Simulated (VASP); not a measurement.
Cd (hcp) relaxed at rising pressure, in one space group throughout; other phases were not tried. The pressures are those reached. All values below come from PBE GGA, VASP's PBE PAW potentials (set 64) (plane waves; VASP).

```tsv
P (GPa)	V (Å³/atom)	k-mesh
0.11	23.242	14×14×6
4.95	20.786	14×14×7
10.10	19.543	14×14×7
19.88	17.987	14×14×8
30.10	16.860	15×15×8
```

A change of mesh leaves a small step in the series.

Fit an equation of state and predict the volume at 45.10 GPa.

Least squares on the third-order Birch-Murnaghan form, P = (3B0/2)(y⁷ − y⁵)[1 + (3/4)(B′ − 4)(y² − 1)] with y = (V0/V)^(1/3), gives V0 = 23.215 Å³/atom, B0 = 33 GPa and B′ = 6.9, and so 15.777 Å³/atom. The run gave 15.761 Å³/atom, -0.1 % from the fit.

Pressures at which the relaxation failed are left out.

The compound is Cd in the hcp structure.
